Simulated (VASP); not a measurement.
All values below come from vdW-DF2, VASP's PBE PAW potentials (set 64) (plane waves; VASP).

VASP ran on this input.

### KPOINTS
```
k-points along high-symmetry lines
15
Line-mode
Reciprocal
  0.000000   0.000000   0.000000 ! GAMMA
  0.500000   0.000000   0.500000 ! X

  0.500000   0.000000   0.500000 ! X
  0.625000   0.250000   0.625000 ! U

  0.375000   0.375000   0.750000 ! K
  0.000000   0.000000   0.000000 ! GAMMA

  0.000000   0.000000   0.000000 ! GAMMA
  0.500000   0.500000   0.500000 ! L

  0.500000   0.500000   0.500000 ! L
  0.500000   0.250000   0.750000 ! W

  0.500000   0.250000   0.750000 ! W
  0.500000   0.000000   0.500000 ! X
```

### INCAR
```
AGGAC=0.0
ALGO=Normal
EDIFF=1E-7
ENCUT=520
GGA=ML
ICHARG=11
ISMEAR=0
LASPH=T
LCHARG=F
LORBIT=11
LREAL=F
LUSE_VDW=T
LWAVE=F
NELM=100
PREC=Accurate
SIGMA=0.05
SYSTEM=Li2S
ZAB_VDW=-1.8867
```

**POSCAR**
```
Li2S
1
    0.0000000000     2.8763653245     2.8763653245
    2.8763653245     0.0000000000     2.8763653245
    2.8763653245     2.8763653245     0.0000000000
Li S
2 1
Direct
  0.2500000000   0.2500000000   0.2500000000
  0.7500000000   0.7500000000   0.7500000000
  0.0000000000   0.0000000000   0.0000000000
```

POTCAR, in this order: Li_sv S (PBE.64 set). Program: vasp_std. Read from the step before: CHGCAR.

The resulting files:

**OSZICAR**
```
       N       E                     dE             d eps       ncg     rms          rms(c)
DAV:   1     0.430786866395E+02    0.43079E+02   -0.58126E+03  1800   0.117E+03
DAV:   2    -0.232637596158E+01   -0.45405E+02   -0.43347E+02  2244   0.197E+02
DAV:   3    -0.823320957392E+01   -0.59068E+01   -0.58903E+01  3270   0.574E+01
DAV:   4    -0.853534192119E+01   -0.30213E+00   -0.30193E+00  2578   0.139E+01
DAV:   5    -0.854452187080E+01   -0.91799E-02   -0.91787E-02  2852   0.214E+00
DAV:   6    -0.854469637364E+01   -0.17450E-03   -0.17450E-03  2686   0.267E-01
DAV:   7    -0.854470248918E+01   -0.61155E-05   -0.61155E-05  2970   0.343E-02
DAV:   8    -0.854470259208E+01   -0.10289E-06   -0.10283E-06  2758   0.439E-03
DAV:   9    -0.854470259497E+01   -0.28971E-08   -0.28691E-08  2636   0.598E-04
   1 F= -.85447026E+01 E0= -.85447026E+01  d E =-.165212E-10
```

### OUTCAR
```
 val. band max:        1.2421008111   @ k =   0.0000   0.0000   0.0000

 cond. band min:       4.8562281936   @ k =   0.5000   0.0000   0.5000



 k-point     1 :       0.0000    0.0000    0.0000
  band No.  band energies     occupation
      1     -44.3619      2.00000
      2     -44.3279      2.00000
      3      -9.7189      2.00000
      4       1.2421      2.00000
      5       1.2421      2.00000
      6       1.2421      2.00000
      7       5.5584      0.00000
      8       7.5298      0.00000
      9       7.5299      0.00000
     10       7.5299      0.00000

 k-point     2 :       0.0357    0.0000    0.0357
  band No.  band energies     occupation
      1     -44.3617      2.00000
      2     -44.3280      2.00000
      3      -9.7130      2.00000
      4       1.1978      2.00000
      5       1.2197      2.00000
      6       1.2197      2.00000
      7       5.6140      0.00000
      8       7.5396      0.00000
      9       7.5701      0.00000
     10       7.5701      0.00000

 k-point     3 :       0.0714    0.0000    0.0714
  band No.  band energies     occupation
      1     -44.3613      2.00000
      2     -44.3284      2.00000
      3      -9.6956      2.00000
      4       1.0738      2.00000
      5       1.1550      2.00000
      6       1.1550      2.00000
      7       5.7655      0.00000
      8       7.5689      0.00000
      9       7.6885      0.00000
     10       7.6885      0.00000

 k-point     4 :       0.1071    0.0000    0.1071
  band No.  band energies     occupation
      1     -44.3606      2.00000
      2     -44.3291      2.00000
      3      -9.6674      2.00000
      4       0.8914      2.00000
      5       1.0547      2.00000
      6       1.0547      2.00000
      7       5.9752      0.00000
      8       7.6163      0.00000
      9       7.8787      0.00000
     10       7.8787      0.00000

 k-point     5 :       0.1429    0.0000    0.1429
  band No.  band energies     occupation
...
```

The density is held fixed in this step, so its total energy and stress have no physical meaning.

The compound is Li2S in the antifluorite structure. It was relaxed first.
